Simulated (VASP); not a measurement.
These are PBE GGA, VASP's PBE PAW potentials (set 64) (plane waves; VASP) values and carry that method's errors.

The input files of a VASP run:

INCAR:
```
# general
SYSTEM   =  HgSe(110) slab
PREC     =  Normal
ENCUT    =  400
LREAL    =  .FALSE.
LASPH    =  .TRUE.

# electronic loop
EDIFF    =  1E-6
NELM     =  100
NELMIN   =  4
ALGO     =  Normal
LMAXMIX  =  6

# smearing
ISMEAR   =  0
SIGMA    =  0.05

# functional
GGA      =  PE

# output
LWAVE    =  .FALSE.
LCHARG   =  .FALSE.
LORBIT   =  11
LVHAR    =  .TRUE.

# other
LDIPOL   =  .TRUE.
IDIPOL   =  3
DIPOL    =  0.5 0.5 0.5
```

File KPOINTS:
```
Automatic mesh
0
Gamma
3 5 1
0 0 0
```

File POSCAR:
```
HgSe(110) slab
1.0
  6.2704467616   0.0000000000   0.0000000000
  0.0000000000   4.4338751894   0.0000000000
  0.0000000000   0.0000000000  28.7714788074
Hg Se
6 6
direct
  0.9533632234   0.0000000000   0.6710888965
  0.5038893622   0.5000000000   0.6264901710
  0.0011616348   0.0000000000   0.5294497213
  0.5011616348   0.5000000000   0.4705502787
  0.0038893622   0.0000000000   0.3735098290
  0.4533632234   0.5000000000   0.3289111035
  0.2670207429   0.0000000000   0.6100592268
  0.7615704427   0.5000000000   0.6996235427
  0.2629945938   0.0000000000   0.4568641197
  0.7629945938   0.5000000000   0.5431358803
  0.2615704427   0.0000000000   0.3003764573
  0.7670207429   0.5000000000   0.3899407732
```

POTCAR, in this order: Hg Se (PBE.64 set). Program: vasp_std. Read from the step before: WAVECAR.

What VASP printed:

### OUTCAR
```
 ion  position               nearest neighbor table
   1  0.953  0.000  0.671-   7 2.64   8 2.65   8 2.65   2 3.81   2 3.81
   2  0.504  0.500  0.626-   8 2.65   7 2.71   7 2.71  10 2.90   1 3.81   1 3.81
   3  0.001  0.000  0.529-   9 2.66  10 2.70  10 2.70   7 2.86
   4  0.501  0.500  0.471-  10 2.66   9 2.70   9 2.70  12 2.86
   5  0.004  0.000  0.374-  11 2.65  12 2.71  12 2.71   9 2.90   6 3.81   6 3.81
   6  0.453  0.500  0.329-  12 2.64  11 2.65  11 2.65   5 3.81   5 3.81
   7  0.267  0.000  0.610-   1 2.64   2 2.71   2 2.71   3 2.86
   8  0.762  0.500  0.700-   1 2.65   1 2.65   2 2.65
   9  0.263  0.000  0.457-   3 2.66   4 2.70   4 2.70   5 2.90
  10  0.763  0.500  0.543-   4 2.66   3 2.70   3 2.70   2 2.90
  11  0.262  0.000  0.300-   6 2.65   6 2.65   5 2.65
  12  0.767  0.500  0.390-   6 2.64   5 2.71   5 2.71   4 2.86
  LATTYP: Found a simple orthorhombic cell.
 ALAT       =     4.4338751894
 B/A-ratio  =     1.4142136379
 C/A-ratio  =     6.4890141419
 Subroutine PRICEL returns:
 Original cell was already a primitive cell.
 Subroutine GETGRP returns: Found  4 space group operations
The static configuration has the point symmetry C_1h.
 The point group associated with its full space group is C_2v.
The dynamic configuration has the point symmetry C_1h.
 Subroutine INISYM returns: Found  4 space group operations
 Subroutine IBZKPT returns following result:
 Found      6 irreducible k-points:

 Following reciprocal coordinates:
            Coordinates               Weight
  0.000000  0.000000  0.000000      1.000000
  0.333333  0.000000  0.000000      2.000000
  0.000000  0.200000  0.000000      2.000000
  0.333333  0.200000  0.000000      4.000000
  0.000000  0.400000  0.000000      2.000000
  0.333333  0.400000  0.000000      4.000000
   k-points           NKPTS =      6   k-points in BZ     NKDIM =      6   number of bands    NBANDS=     64
   number of dos      NEDOS =    301   number of ions     NIONS =     12
   total plane-waves  NPLWV = 110592
   dimension x,y,z NGX =    32 NGY =   24 NGZ =  144
   dimension x,y,z NGXF=    64 NGYF=   48 NGZF=  288
...
```

**OSZICAR**
```
       N       E                     dE             d eps       ncg     rms          rms(c)
DAV:   1    -0.240619913093E+02   -0.24062E+02   -0.32582E-05   864   0.190E-02    0.679E-03
DAV:   2    -0.240619893606E+02    0.19487E-05   -0.61779E-06   736   0.108E-02    0.319E-03
DAV:   3    -0.240619890423E+02    0.31826E-06   -0.17478E-06   584   0.412E-03    0.170E-03
DAV:   4    -0.240619890263E+02    0.16062E-07   -0.23233E-07   480   0.188E-03
   1 F= -.24061989E+02 E0= -.24061984E+02  d E =-.104633E-04
```

File OUTCAR:
```
------------------------ aborting loop because EDIFF is reached ----------------------------------------
  FORCE on cell =-STRESS in cart. coord.  units (eV):
  Direction    XX          YY          ZZ          XY          YZ          ZX
  --------------------------------------------------------------------------------------
  Total       -0.4579454     -2.1322195     -0.0025079      0.0000000      0.0000000      0.0000000
  in kB       -0.9172341     -4.2706931     -0.0050231      0.0000000      0.0000000      0.0000000
  external PRESSURE =      -1.7309834 kB  Pullay stress =       0.0000000 kB
  volume of cell :      799.92
      direct lattice vectors                 reciprocal lattice vectors
     6.270446762  0.000000000  0.000000000     0.159478270  0.000000000  0.000000000
     0.000000000  4.433875189  0.000000000     0.000000000  0.225536344  0.000000000
     0.000000000  0.000000000 28.771478807     0.000000000  0.000000000  0.034756642
 POSITION                                       TOTAL-FORCE (eV/Angst)
 -----------------------------------------------------------------------------------
      5.97801      0.00000     19.30822         0.000888      0.000000      0.010397
      3.15961      2.21694     18.02505        -0.002338      0.000000      0.003612
      0.00728      0.00000     15.23305         0.006570      0.000000     -0.008130
      3.14251      2.21694     13.53843         0.006570      0.000000      0.008130
      0.02439      0.00000     10.74643        -0.002338      0.000000     -0.003612
      2.84279      2.21694      9.46326         0.000888      0.000000     -0.010397
      1.67434      0.00000     17.55231         0.023795      0.000000      0.014143
      4.77539      2.21694     20.12920         0.005629      0.000000     -0.014185
      1.64909      0.00000     13.14466        -0.034543      0.000000     -0.038581
      4.78432      2.21694     15.62682        -0.034543      0.000000      0.038581
      1.64016      0.00000      8.64227         0.005629      0.000000      0.014185
      4.80956      2.21694     11.21917         0.023795      0.000000     -0.014143
 -----------------------------------------------------------------------------------
    total drift:                               -0.003038      0.000000      0.000004
  FREE ENERGIE OF THE ION-ELECTRON SYSTEM (eV)
  ---------------------------------------------------
  free  energy   TOTEN  =       -24.0619890263 eV

  energy  without entropy=      -24.0619785629  energy(sigma->0) =      -24.06198379

 total charge

# of ion       s       p       d       tot
------------------------------------------
    1        0.752   0.321   9.372  10.446
    2        0.707   0.338   9.385  10.430
    3        0.706   0.342   9.387  10.436
    4        0.706   0.342   9.387  10.436
    5        0.707   0.338   9.385  10.430
    6        0.752   0.321   9.372  10.446
    7        1.468   2.270   0.027   3.765
    8        1.475   2.247   0.026   3.748
    9        1.468   2.267   0.026   3.762
   10        1.468   2.267   0.026   3.762
   11        1.475   2.247   0.026   3.748
   12        1.468   2.270   0.027   3.765
--------------------------------------------------
tot         13.154  15.572  56.446  85.172
```
(Selected blocks of OUTCAR.)

The run did not end as a converged relaxation.

The cell is a thin slab with vacuum, built from HgSe (zinc blende): (110) face.
